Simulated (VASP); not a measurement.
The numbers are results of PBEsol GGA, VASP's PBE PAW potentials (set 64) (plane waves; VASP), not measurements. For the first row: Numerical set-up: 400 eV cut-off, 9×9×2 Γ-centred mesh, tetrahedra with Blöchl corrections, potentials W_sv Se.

```tsv
system	energy (eV/atom)
WSe₂ (2H layered)	-7.7582
W (bcc)	-13.8052
Se (trig)	-3.8532
```

The references are the elements' solids at the same level; no temperature or zero-point terms are added.   Without a dispersion term in the relaxation, distances and binding between the weakly bound layers, chains or molecules are unreliable, and so is what depends on them.   Spin-orbit coupling is left out, which shifts such energies by up to tenths of an eV for the heavy elements here.

Problem. What is the formation energy per atom of WSe₂?

Solution. The references average (2×(-13.8052) + 4×(-3.8532))/6 = -7.1705 eV, so the formation energy is -7.7582 − (-7.1705) = -0.588 eV/atom.
